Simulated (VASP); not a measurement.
Level of theory: PBE GGA, VASP's PBE PAW potentials (set 64) (plane waves; VASP).

VASP ran on this input.

### POSCAR
```
Ge(111) with 2 F and Cl
1
    8.1458700000     0.0000000000     0.0000000000
   -4.0729350000     7.0545300000     0.0000000000
    0.0000000000     0.0000000000    29.5479970000
Ge H F Cl
32 4 2 2
Direct
  0.0000326440   0.0000163220   0.3078840393
  0.1667123075   0.3333556538   0.3347870162
  0.1665885393   0.3332937696   0.4192139776
  0.3333187785   0.1666598893   0.4476319659
  0.3334400549   0.1667205275   0.5323412785
  0.0000716868   0.0000358434   0.5609386505
  0.9985293954   0.9992646977   0.6455948840
  0.1669819951   0.3334904976   0.6710818670
  0.0000326440   0.5000163220   0.3078840393
  0.1667123075   0.8333556538   0.3347870162
  0.1665885393   0.8332937696   0.4192139776
  0.3333187785   0.6666598893   0.4476319659
  0.3334400549   0.6667205275   0.5323412785
  0.0000716868   0.5000358434   0.5609386505
  0.9985293954   0.4992646977   0.6455948840
  0.1669819951   0.8334904976   0.6710818670
  0.5000704341   0.0000352170   0.3079121071
  0.6667039541   0.3333514771   0.3348238151
  0.6666816372   0.3333403186   0.4192300980
  0.8333462030   0.1666736015   0.4476843883
  0.8334711740   0.1667360870   0.5323110952
  0.5002971511   0.0001485755   0.5608073254
  0.5009841979   0.0004920989   0.6454518396
  0.6660090902   0.3330040451   0.6725359296
  0.5000704341   0.5000352170   0.3079121071
  0.6667039541   0.8333514771   0.3348238151
  0.6666816372   0.8333403186   0.4192300980
  0.8333462030   0.6666736015   0.4476843883
  0.8334711740   0.6667360870   0.5323110952
  0.5002971511   0.5001485755   0.5608073254
  0.5009841979   0.5004920989   0.6454518396
  0.6660090902   0.8330040451   0.6725359296
  0.0000171361   0.0000085680   0.2548073430
  0.0000171361   0.5000085680   0.2548073430
  0.5000513738   0.0000256869   0.2548352888
  0.5000513738   0.5000256869   0.2548352888
  0.1667211881   0.8333600940   0.7316100195
  0.1667211881   0.3333600940   0.7316100195
  0.6666390588   0.8333190294   0.7462550715
  0.6666390588   0.3333190294   0.7462550715
```

File KPOINTS:
```
Automatic mesh
0
Gamma
4 4 1
0 0 0
```

### INCAR
```
! general
SYSTEM   =  Ge(111) with 2 F and Cl
PREC     =  Normal
ENCUT    =  450   ! plane-wave cut-off (eV)
LREAL    =  Auto
LASPH    =  .TRUE.   ! aspherical one-centre terms
SYMPREC  =  1E-4

! electronic loop
EDIFF    =  1E-6   ! SCF stop (eV)
NELM     =  100   ! most electronic steps
NELMIN   =  4
ALGO     =  Normal
LMAXMIX  =  4   ! l cut-off of mixed one-centre charges

! smearing
ISMEAR   =  0   ! Gaussian
SIGMA    =  0.05

! functional
GGA      =  PE

! output
LWAVE    =  .FALSE.
LCHARG   =  .FALSE.
LORBIT   =  11   ! lm-projected
LVHAR    =  .TRUE.

! other
LDIPOL   =  .TRUE.
IDIPOL   =  3
DIPOL    =  0.5 0.5 0.5
```

POTCAR, in this order: Ge H F Cl (PBE.64 set). Program: vasp_std. Read from the step before: WAVECAR.

Output

OSZICAR:
```
       N       E                     dE             d eps       ncg     rms          rms(c)
DAV:   1    -0.170998318732E+03   -0.17100E+03   -0.10843E-05  1810   0.138E-02    0.381E-03
DAV:   2    -0.170998318053E+03    0.67939E-06   -0.32471E-06  1388   0.780E-03    0.256E-03
DAV:   3    -0.170998317996E+03    0.56756E-07   -0.18582E-06  1044   0.452E-03    0.276E-03
DAV:   4    -0.170998317997E+03   -0.10450E-08   -0.39741E-07   812   0.233E-03
   1 F= -.17099832E+03 E0= -.17099810E+03  d E =-.433609E-03
```

### OUTCAR
```
------------------------ aborting loop because EDIFF is reached ----------------------------------------
  FORCE on cell =-STRESS in cart. coord.  units (eV):
  Direction    XX          YY          ZZ          XY          YZ          ZX
  --------------------------------------------------------------------------------------
  Total        3.7609672      3.8146873     -1.5181681     -0.0465233      0.0073105      0.0126627
  in kB        3.5487591      3.5994481     -1.4325073     -0.0438983      0.0068980      0.0119482
  external PRESSURE =       1.9052333 kB  Pullay stress =       0.0000000 kB
  volume of cell :     1697.98
      direct lattice vectors                 reciprocal lattice vectors
     8.145870000  0.000000000  0.000000000     0.122761596  0.070876444  0.000000000
    -4.072935000  7.054530000  0.000000000     0.000000000  0.141752888  0.000000000
     0.000000000  0.000000000 29.547997000     0.000000000  0.000000000  0.033843242
 POSITION                                       TOTAL-FORCE (eV/Angst)
 -----------------------------------------------------------------------------------
      0.00020      0.00012      9.09736         0.001313      0.000758      0.015092
      0.00028      2.35167      9.89229        -0.000629     -0.000363      0.014845
     -0.00048      2.35123     12.38693         0.000589      0.000340     -0.021706
      2.03638      1.17571     13.22663        -0.004212     -0.002432     -0.005842
      2.03712      1.17613     15.72962         0.002134      0.001232      0.015487
      0.00044      0.00025     16.57461        -0.005757     -0.003324     -0.018562
      4.06395      7.04934     19.07604        -0.012047     -0.006955      0.000802
      0.00193      2.35262     19.82912        -0.004112     -0.002374     -0.003768
     -2.03627      3.52738      9.09736         0.001313      0.000758      0.015092
     -2.03619      5.87893      9.89229        -0.000629     -0.000363      0.014845
     -2.03694      5.87850     12.38693         0.000589      0.000340     -0.021706
     -0.00009      4.70297     13.22663        -0.004212     -0.002432     -0.005842
      0.00065      4.70340     15.72962         0.002134      0.001232      0.015487
     -2.03603      3.52752     16.57461        -0.005757     -0.003324     -0.018562
      6.10042      3.52208     19.07604        -0.012047     -0.006955      0.000802
     -2.03454      5.87988     19.82912        -0.004112     -0.002374     -0.003768
      4.07337      0.00025      9.09819         0.001486      0.000858      0.019542
      4.07316      2.35164      9.89337         0.004705      0.002716      0.014152
      4.07303      2.35156     12.38741         0.001598      0.000923     -0.011914
      6.10948      1.17580     13.22818         0.001292      0.000746     -0.012388
      6.11024      1.17624     15.72873         0.013815      0.007976      0.019980
      4.07475      0.00105     16.57073        -0.028181     -0.016270     -0.008073
      4.07895      0.00347     19.07181         0.015894      0.009176     -0.017876
      4.06892      2.34919     19.87209         0.010690      0.006172      0.019713
      2.03690      3.52751      9.09819         0.001486      0.000858      0.019542
      2.03670      5.87890      9.89337         0.004705      0.002716      0.014152
      2.03656      5.87882     12.38741         0.001598      0.000923     -0.011914
      4.07301      4.70307     13.22818         0.001292      0.000746     -0.012388
      4.07378      4.70351     15.72873         0.013815      0.007976      0.019980
      2.03828      3.52831     16.57073        -0.028181     -0.016270     -0.008073
      2.04248      3.53074     19.07181         0.015894      0.009176     -0.017876
      2.03245      5.87645     19.87209         0.010690      0.006172      0.019713
      0.00010      0.00006      7.52905        -0.000668     -0.000386     -0.009354
     -2.03636      3.52733      7.52905        -0.000668     -0.000386     -0.009354
      4.07325      0.00018      7.52987         0.001055      0.000609     -0.008814
      2.03678      3.52745      7.52987         0.001055      0.000609     -0.008814
     -2.03613      5.87896     21.61761         0.002129      0.001229      0.008337
      0.00034      2.35170     21.61761         0.002129      0.001229      0.008337
      2.03630      5.87867     22.05034        -0.001094     -0.000632     -0.009653
      4.07277      2.35141     22.05034        -0.001094     -0.000632     -0.009653
 -----------------------------------------------------------------------------------
    total drift:                               -0.021408      0.017497      0.006168
  FREE ENERGIE OF THE ION-ELECTRON SYSTEM (eV)
  ---------------------------------------------------
  free  energy   TOTEN  =      -170.9983179970 eV

  energy  without entropy=     -170.9978843879  energy(sigma->0) =     -170.99810119

 total charge

# of ion       s       p       d       tot
------------------------------------------
    1        1.109   1.283   0.068   2.460
    2        1.123   1.233   0.054   2.409
    3        1.129   1.212   0.054   2.396
    4        1.132   1.206   0.054   2.392
    5        1.133   1.204   0.054   2.391
    6        1.132   1.207   0.054   2.392
    7        1.138   1.241   0.052   2.430
    8        1.113   1.154   0.131   2.397
    9        1.109   1.283   0.068   2.460
   10        1.123   1.233   0.054   2.409
   11        1.129   1.212   0.054   2.396
   12        1.132   1.206   0.054   2.392
   13        1.133   1.204   0.054   2.391
   14        1.132   1.207   0.054   2.392
   15        1.138   1.241   0.052   2.430
   16        1.113   1.154   0.131   2.397
   17        1.109   1.283   0.068   2.460
   18        1.123   1.233   0.054   2.409
   19        1.129   1.212   0.054   2.396
   20        1.132   1.207   0.054   2.393
   21        1.133   1.204   0.054   2.392
   22        1.132   1.208   0.054   2.394
   23        1.138   1.235   0.052   2.426
   24        1.118   1.173   0.097   2.388
   25        1.109   1.283   0.068   2.460
   26        1.123   1.233   0.054   2.409
   27        1.129   1.212   0.054   2.396
   28        1.132   1.207   0.054   2.393
   29        1.133   1.204   0.054   2.392
   30        1.132   1.208   0.054   2.394
   31        1.138   1.235   0.052   2.426
   32        1.118   1.173   0.097   2.388
   33        0.528   0.011   0.000   0.539
   34        0.528   0.011   0.000   0.539
   35        0.528   0.011   0.000   0.539
   36        0.528   0.011   0.000   0.539
   37        1.762   4.308   0.000   6.070
   38        1.762   4.308   0.000   6.070
   39        1.610   3.478   0.000   5.088
   40        1.610   3.478   0.000   5.088
--------------------------------------------------
tot         44.901  54.605   2.017 101.523
```
(Selected blocks of OUTCAR.)

This is a single-point run: ions and cell were held fixed, and forces of up to about 0.03 eV/Å remain.

The cell is a thin slab with vacuum, built from Ge (diamond).
